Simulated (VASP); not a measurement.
Calculation: LDA (Ceperley-Alder, Perdew-Zunger) with spin-orbit coupling, VASP's LDA PAW potentials (set 64) (plane waves; VASP).

VASP ran on this input.

**KPOINTS_OPT**
```
k-points along high-symmetry lines
5
Line-mode
Reciprocal
  0.000000   0.000000   0.000000 ! GAMMA
  0.500000   0.000000   0.000000 ! M

  0.500000   0.000000   0.000000 ! M
  0.333333   0.333333   0.000000 ! K

  0.333333   0.333333   0.000000 ! K
  0.000000   0.000000   0.000000 ! GAMMA

  0.000000   0.000000   0.000000 ! GAMMA
  0.000000   0.000000   0.500000 ! A

  0.000000   0.000000   0.500000 ! A
  0.500000   0.000000   0.500000 ! L

  0.500000   0.000000   0.500000 ! L
  0.333333   0.333333   0.500000 ! H

  0.333333   0.333333   0.500000 ! H
  0.000000   0.000000   0.500000 ! A

  0.500000   0.000000   0.500000 ! L
  0.500000   0.000000   0.000000 ! M

  0.333333   0.333333   0.500000 ! H
  0.333333   0.333333   0.000000 ! K
```

**KPOINTS**
```
Automatic mesh
0
Gamma
7 7 4
0 0 0
```

**INCAR**
```
SYSTEM=HfS2
PREC=Accurate; ENCUT=400; LREAL=.False.
LASPH=.True.
EDIFF=1E-6; NELM=100; ALGO=Normal
LMAXMIX=6
ISMEAR=0; SIGMA=0.05
GGA_COMPAT=.False.
MAGMOM=9*0; LSORBIT=.True.
LWAVE=.False.; LCHARG=.False.
```

**POSCAR**
```
HfS2
5.6857570
  0.3129267136  -0.5420049313   0.0000000000
  0.3129267136   0.5420049313   0.0000000000
  0.0000000000   0.0000000000   1.0000000522
Hf S
1 2
Cart
  0.6258534272   0.0000000000   0.0000000000
  0.3129267136   0.1806686718   0.2534167033
  0.3129267136  -0.1806686718   0.7465833489
```

POTCAR, in this order: Hf_pv S (LDA.64 set). Program: vasp_ncl.

Task: Estimate the energy per atom (σ→0), band gap (over mesh and band path).

Result: 
energy per atom (σ→0): -8.515 eV/atom
band gap (over mesh and band path): 0.59 eV

**OSZICAR**
```
...
DAV:  11    -0.255463409891E+02    0.68200E-04   -0.62690E-04  1972   0.154E-01    0.139E-01
DAV:  12    -0.255463391758E+02    0.18133E-05   -0.16319E-05  2056   0.318E-02    0.761E-02
DAV:  13    -0.255463360543E+02    0.31215E-05   -0.67176E-06  2048   0.160E-02    0.421E-02
DAV:  14    -0.255463341834E+02    0.18709E-05   -0.70580E-06  2046   0.162E-02    0.117E-02
DAV:  15    -0.255463341724E+02    0.10972E-07   -0.49773E-07  1208   0.532E-03
   1 F= -.25546334E+02 E0= -.25546334E+02  d E =-.606560E-13  mag=     0.0000    -0.0000    -0.0000
       N       E                     dE             ncg
       N       E                     dE             ncg
```

The compound is HfS2 in the 1T layered structure. It was relaxed first, which changed the volume by -7 %.
